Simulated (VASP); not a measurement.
All values below come from PBE GGA, VASP's PBE PAW potentials (set 64) (plane waves; VASP).

Input for VASP

INCAR:
```
SYSTEM = GaZn35O36
PREC = Normal; ENCUT = 400; LREAL = Auto
LASPH = T; ISYM = 0; NELECT = 641.0
EDIFF = 1E-6; NELM = 100; NELMIN = 4
ALGO = Fast; LMAXMIX = 4
ISMEAR = 0; SIGMA = 0.05
GGA = PE
ISPIN = 2; MAGMOM = 72*0.0139; NUPDOWN = 1
LWAVE = T; LCHARG = F; LORBIT = 11
LHYPERFINE = T
```

KPOINTS:
```
Automatic mesh
0
Gamma
1 1 1
0 0 0
```

### POSCAR
```
GaZn35O36
10.5847750
  0.4659825738  -0.8071056216   0.0000000000
  0.4659825738   0.8071056216   0.0000000000
  0.0000000000   0.0000000000   1.0000000410
Zn O Ga
35 36 1
Cart
  0.1550485308  -0.0898475451   0.2504250777
  0.1550573394   0.0895199994   0.0003915848
  0.1548678116  -0.0899883699   0.7517507541
  0.1534862347   0.0888587170   0.5008507442
  0.3102198414   0.1796377503   0.2482751901
  0.3106530223   0.3590817384   0.0003849018
  0.3086405191   0.1806014063   0.7518154933
  0.3104021535   0.3608454944   0.5008722454
  0.4660084580   0.4486672173   0.2504405503
  0.4659755626   0.6277389375   0.0005595826
  0.4660683005   0.4489095040   0.7517849703
  0.4658790046   0.6276370276   0.5006205644
  0.3109444136  -0.3589088606   0.2503039461
  0.3104709733  -0.1795248376   0.0005881534
  0.3109330180  -0.3588343092   0.7515596982
  0.3089890090  -0.1803624045   0.5009047313
  0.4659318258  -0.0899749786   0.2488188312
  0.4661439159   0.0896585448   0.0007563463
  0.4659921786  -0.0920243398   0.7516793111
  0.6215457350   0.1794675699   0.2490673400
  0.6213495544   0.3588991335   0.0007966733
  0.6234585880   0.1805413508   0.7516689703
  0.6213181574   0.3604286195   0.5010076501
  0.4659489924  -0.6274438185   0.2502681409
  0.4659966832  -0.4483710180   0.0006752903
  0.4661191546  -0.6274595021   0.7515305003
  0.4659428788  -0.4484098679   0.5009774859
  0.6210290397  -0.3588145063   0.2502605652
  0.6215070445  -0.1795071674   0.0006420383
  0.6211219522  -0.3588494961   0.7514389712
  0.6225309212  -0.1799814576   0.5009281171
  0.7768964407  -0.0898561333   0.2504518204
  0.7768307723   0.0895829582   0.0007371892
  0.7771037528  -0.0899876443   0.7518301427
  0.7779071498   0.0887610431   0.5010192348
  0.1551176694  -0.0897597794   0.4399490879
  0.1554658550   0.0897469938   0.1908412567
  0.1554987441  -0.0896712981   0.9403570674
  0.1555492447   0.0894659575   0.6897427491
  0.3152059101   0.1768909476   0.4417552726
  0.3106384614   0.3586144949   0.1908380223
  0.3112631465   0.1790252050   0.9395900564
  0.3109246648   0.3587614539   0.6897224350
  0.4659981169   0.4483805778   0.4399336505
  0.4659581807   0.6277409795   0.1905775964
  0.4660984011   0.4482078193   0.9403889497
  0.4659855197   0.6277367406   0.6896011270
  0.3106774326  -0.3588753848   0.4398969027
  0.3109049110  -0.1792391578   0.1910191296
  0.3105724855  -0.3587227375   0.9402993833
  0.3105478151  -0.1791429923   0.6897546680
  0.4655289786  -0.0836385282   0.4421491954
  0.4660048166   0.0897239541   0.1908185378
  0.4659964300  -0.0890929721   0.9394730708
  0.4659631715   0.0897703125   0.6824212062
  0.6157706636   0.1762775760   0.4424645010
  0.6213380038   0.3583405959   0.1911871459
  0.6208297295   0.1790656794   0.9394798775
  0.6211416092   0.3587567042   0.6897904493
  0.4656500420  -0.6276378043   0.4399026473
  0.4659926771  -0.4483614922   0.1905980082
  0.4659281796  -0.6278109757   0.9402811316
  0.4660322694  -0.4483655868   0.6898808907
  0.6209556478  -0.3584807988   0.4398822325
  0.6210005165  -0.1791334663   0.1910349958
  0.6213256081  -0.3586436233   0.9401665793
  0.6214310852  -0.1791527523   0.6897445391
  0.7765993556  -0.0897950903   0.4399376772
  0.7762903957   0.0898103476   0.1911560839
  0.7764656881  -0.0895936583   0.9404589804
  0.7766673305   0.0894501054   0.6898424950
  0.4651821881   0.0899780944   0.4996329816
```

POTCAR, in this order: Zn O Ga (PBE.64 set). Program: vasp_gam. Read from the step before: WAVECAR.

Output of the run:

File OUTCAR:
```
 ion  position               nearest neighbor table
   1  0.222  0.111  0.250-  45 2.00  37 2.00  49 2.00  36 2.01
   2  0.111  0.222  0.000-  38 2.00  62 2.00  42 2.01  37 2.02
   3  0.222  0.110  0.752-  38 2.00  47 2.00  51 2.01  39 2.01
   4  0.110  0.220  0.501-  60 2.00  36 2.00  39 2.00  40 2.05
   5  0.222  0.444  0.248-  37 1.99  41 1.99  53 2.00  40 2.05
   6  0.111  0.556  0.000-  46 2.00  66 2.00  42 2.01  41 2.02
   7  0.219  0.443  0.752-  42 1.99  39 2.00  43 2.00  55 2.06
   8  0.110  0.557  0.501-  64 2.00  44 2.00  43 2.00  40 2.05
   9  0.222  0.778  0.250-  45 2.00  57 2.00  41 2.00  44 2.01
  10  0.111  0.889  0.001-  70 2.00  38 2.00  46 2.00  45 2.01
  11  0.222  0.778  0.752-  46 2.00  47 2.00  59 2.01  43 2.01
  12  0.111  0.889  0.501-  47 2.00  44 2.00  36 2.00  68 2.00
  13  0.556  0.111  0.250-  61 2.00  57 2.00  49 2.00  48 2.01
  14  0.444  0.222  0.001-  38 2.00  50 2.00  54 2.01  49 2.02
  15  0.556  0.111  0.752-  50 2.00  63 2.00  59 2.01  51 2.01
  16  0.443  0.220  0.501-  48 2.00  36 2.00  51 2.00  52 2.04
  17  0.556  0.444  0.249-  65 1.99  49 1.99  53 2.00  52 2.05
  18  0.445  0.556  0.001-  58 2.00  54 2.00  42 2.00  53 2.01
  19  0.557  0.443  0.752-  54 1.99  51 2.00  67 2.00  55 2.06
  20  0.556  0.778  0.249-  69 1.99  57 1.99  53 2.00  56 2.05
  21  0.444  0.889  0.001-  46 2.00  50 2.00  58 2.01  57 2.02
  22  0.557  0.781  0.752-  58 1.99  71 2.00  59 2.00  55 2.06
  23  0.443  0.890  0.501-  48 2.00  44 2.00  59 2.00  56 2.05
  24  0.889  0.111  0.250-  61 2.00  69 2.00  37 2.00  60 2.01
  25  0.778  0.222  0.001-  50 2.00  66 2.00  62 2.00  61 2.01
  26  0.889  0.111  0.752-  62 2.00  63 2.00  71 2.01  39 2.01
  27  0.778  0.222  0.501-  63 2.00  64 2.00  60 2.00  48 2.00
  28  0.889  0.444  0.250-  61 2.00  41 2.00  65 2.00  64 2.01
  29  0.778  0.556  0.001-  70 2.00  66 2.00  54 2.01  65 2.02
  30  0.889  0.444  0.751-  66 2.00  63 2.00  43 2.01  67 2.01
  31  0.779  0.556  0.501-  68 2.00  64 2.00  67 2.00  52 2.05
  32  0.889  0.778  0.250-  45 2.00  69 2.00  65 2.00  68 2.01
  33  0.778  0.889  0.001-  70 2.00  62 2.00  58 2.01  69 2.02
  34  0.890  0.778  0.752-  70 2.00  47 2.00  67 2.01  71 2.01
  35  0.780  0.890  0.501-  60 2.00  68 2.00  71 2.00  56 2.05
  36  0.222  0.111  0.440-  16 2.00   4 2.00  12 2.00   1 2.01
  37  0.111  0.222  0.191-   5 1.99  24 2.00   1 2.00   2 2.02
  38  0.222  0.111  0.940-   3 2.00   2 2.00  14 2.00  10 2.00
  39  0.111  0.222  0.690-   7 2.00   4 2.00   3 2.01  26 2.01
...
```

File OSZICAR:
```
       N       E                     dE             d eps       ncg     rms          rms(c)
DAV:   1    -0.317648794693E+03   -0.31765E+03   -0.97128E-06  1752   0.418E-02    0.374E-03
RMM:   2    -0.317648794462E+03    0.23139E-06   -0.61945E-06  1649   0.719E-03    0.375E-03
RMM:   3    -0.317648794187E+03    0.27455E-06   -0.10966E-06  1112   0.274E-03    0.108E-03
RMM:   4    -0.317648794036E+03    0.15089E-06   -0.39652E-07  1067   0.102E-03
   1 F= -.31764879E+03 E0= -.31764716E+03  d E =-.326739E-02  mag=     1.0000
```

OUTCAR:
```
------------------------ aborting loop because EDIFF is reached ----------------------------------------
  FORCE on cell =-STRESS in cart. coord.  units (eV):
  Direction    XX          YY          ZZ          XY          YZ          ZX
  --------------------------------------------------------------------------------------
  Total        1.2931684      1.7678960      0.3424203      0.0283549     -0.0034857      0.0028545
  in kB        2.3226872      3.1753554      0.6150283      0.0509288     -0.0062608      0.0051270
  external PRESSURE =       2.0376903 kB  Pullay stress =       0.0000000 kB
  volume of cell :      892.02
      direct lattice vectors                 reciprocal lattice vectors
     4.932320697 -8.543031406  0.000000000     0.101372159 -0.058527234  0.000000000
     4.932320697  8.543031406  0.000000000     0.101372159  0.058527234  0.000000000
     0.000000000  0.000000000 10.584775434     0.000000000  0.000000000  0.094475316
 POSITION                                       TOTAL-FORCE (eV/Angst)
 -----------------------------------------------------------------------------------
      1.64115     -0.95102      2.65069         0.002675     -0.000562      0.005654
      1.64125      0.94755      0.00414         0.009894      0.004558      0.009860
      1.63924     -0.95251      7.95711         0.006506      0.003944      0.002411
      1.62462      0.94055      5.30139        -0.002059     -0.005666      0.004769
      3.28361      1.90143      2.62794        -0.000393     -0.000642      0.003484
      3.28819      3.80080      0.00407        -0.000362     -0.012148      0.008657
      3.26689      1.91163      7.95780        -0.003845     -0.000078     -0.009408
      3.28554      3.81947      5.30162        -0.000374      0.003917      0.004456
      4.93259      4.74904      2.65086        -0.001154     -0.000812      0.004609
      4.93225      6.64448      0.00592         0.000567      0.000716      0.003368
      4.93323      4.75161      7.95747        -0.001026     -0.005044      0.003678
      4.93122      6.64340      5.29896        -0.002135      0.003831     -0.003850
      3.29128     -3.79897      2.64941        -0.000108      0.003867      0.005583
      3.28627     -1.90023      0.00623         0.007793      0.006092      0.007597
      3.29116     -3.79818      7.95509        -0.005936      0.004696      0.002750
      3.27058     -1.90910      5.30196        -0.009834     -0.005888      0.005525
      4.93178     -0.95236      2.63369        -0.001499      0.000051     -0.007674
      4.93403      0.94902      0.00801        -0.004210     -0.001749      0.014531
      4.93242     -0.97406      7.95636        -0.002127     -0.001277     -0.003460
      6.57892      1.89962      2.63632        -0.000981      0.000402     -0.006914
      6.57685      3.79887      0.00843         0.000460     -0.008732      0.003996
      6.59917      1.91099      7.95625        -0.001886      0.000655     -0.001954
      6.57651      3.81506      5.30305        -0.000056      0.007559      0.002465
      4.93197     -6.64135      2.64903        -0.000291     -0.000657      0.004412
      4.93247     -4.74591      0.00715         0.000076     -0.000135     -0.004342
      4.93377     -6.64152      7.95478        -0.002592     -0.009285      0.001424
      4.93190     -4.74632      5.30273        -0.000514      0.002082      0.002778
      6.57345     -3.79797      2.64895        -0.000405      0.002515      0.004984
      6.57851     -1.90004      0.00680        -0.010261      0.006591      0.005109
      6.57444     -3.79834      7.95381         0.007516      0.007286      0.001606
      6.58935     -1.90506      5.30221         0.008079     -0.008939      0.005260
      8.22327     -0.95111      2.65098        -0.003116     -0.000035      0.004379
      8.22258      0.94822      0.00780        -0.008019      0.002743      0.005312
      8.22547     -0.95250      7.95795        -0.005001      0.002888      0.005792
      8.23397      0.93952      5.30318         0.012298     -0.006857      0.005227
      1.64189     -0.95009      4.65676        -0.003165      0.002197     -0.010446
      1.64557      0.94995      2.02001         0.000976      0.003898     -0.003718
      1.64592     -0.94915      9.95347         0.005385      0.004738      0.000358
      1.64645      0.94698      7.30077        -0.008499      0.000690     -0.000384
      3.33638      1.87235      4.67588        -0.002852     -0.001904      0.013882
      3.28804      3.79585      2.01998        -0.000085     -0.002771     -0.005875
      3.29465      1.89494      9.94535         0.010268     -0.004476     -0.012590
      3.29107      3.79741      7.30056         0.001118      0.006267      0.001570
      4.93249      4.74601      4.65660        -0.003551      0.006905     -0.009477
      4.93206      6.64450      2.01722         0.001021     -0.001145      0.001018
      4.93355      4.74418      9.95381        -0.001165     -0.008040      0.001034
      4.93235      6.64445      7.29927        -0.001381     -0.000349     -0.001230
      3.28845     -3.79862      4.65621         0.004135     -0.000285     -0.006449
      3.29086     -1.89721      2.02189        -0.001676      0.002016     -0.006956
      3.28734     -3.79700      9.95286        -0.003493      0.001409     -0.001757
      3.28708     -1.89619      7.30090        -0.004559     -0.006982      0.001134
      4.92752     -0.88530      4.68005         0.013035     -0.011365      0.009708
      4.93256      0.94971      2.01977        -0.005439      0.000780     -0.007832
      4.93247     -0.94303      9.94411        -0.000696      0.014568     -0.011436
      4.93212      0.95020      7.22327        -0.005033      0.000123      0.001663
      6.51779      1.86586      4.68339         0.014716      0.015745     -0.006126
      6.57672      3.79295      2.02367        -0.002781      0.001020     -0.010383
      6.57134      1.89537      9.94418        -0.012148     -0.007501     -0.013083
      6.57464      3.79736      7.30128         0.001237      0.003306      0.002961
      4.92880     -6.64340      4.65627         0.003703      0.003794     -0.010308
      4.93243     -4.74581      2.01744         0.001512     -0.004113     -0.004192
      4.93174     -6.64524      9.95266         0.001131     -0.005269     -0.003302
      4.93285     -4.74585      7.30223        -0.002723     -0.002117      0.001082
      6.57268     -3.79444      4.65605        -0.001509     -0.008235     -0.009753
      6.57315     -1.89609      2.02206        -0.000088     -0.000055     -0.006999
      6.57659     -3.79616      9.95145         0.005950      0.000275      0.000169
      6.57771     -1.89629      7.30079         0.004611      0.001904      0.001805
      8.22013     -0.95046      4.65664         0.002378      0.002347     -0.006072
      8.21686      0.95062      2.02334         0.000782      0.002863     -0.010096
      8.21871     -0.94833      9.95455        -0.004804      0.003957     -0.000454
      8.22085      0.94681      7.30183        -0.000406     -0.001206      0.000983
      4.92385      0.95240      5.28850         0.006412     -0.008873      0.019476
 -----------------------------------------------------------------------------------
    total drift:                               -0.007729      0.003835      0.189374
  FREE ENERGIE OF THE ION-ELECTRON SYSTEM (eV)
  ---------------------------------------------------
  free  energy   TOTEN  =      -317.6487940364 eV

  energy  without entropy=     -317.6455266498  energy(sigma->0) =     -317.64716034

 total charge

# of ion       s       p       d       tot
------------------------------------------
    1        0.458   0.458   9.892  10.809
    2        0.464   0.453   9.889  10.806
    3        0.458   0.456   9.891  10.805
    4        0.465   0.450   9.887  10.801
    5        0.458   0.455   9.890  10.803
    6        0.464   0.453   9.889  10.806
    7        0.458   0.451   9.888  10.797
    8        0.465   0.450   9.887  10.802
    9        0.458   0.459   9.892  10.809
   10        0.465   0.454   9.889  10.808
   11        0.458   0.456   9.891  10.805
   12        0.464   0.460   9.891  10.814
...
```
(Selected blocks of OUTCAR.)

At this cut-off the stress carries a Pulay error, which pulls relaxed volumes low. The cell is charged, with a uniform compensating background.  The supercell is sampled at Γ alone, which is coarse: total energies, pressure and levels can be off, energies of defects by several tenths of an eV.

The cell is a supercell with a defect, built from ZnO (wurtzite): Ga_Zn, charge -2. Ga on a Zn site is a shallow donor, so the three electrons beyond its +1 state fill conduction-band states spread over the cell. This is not a bound charge state of the defect.
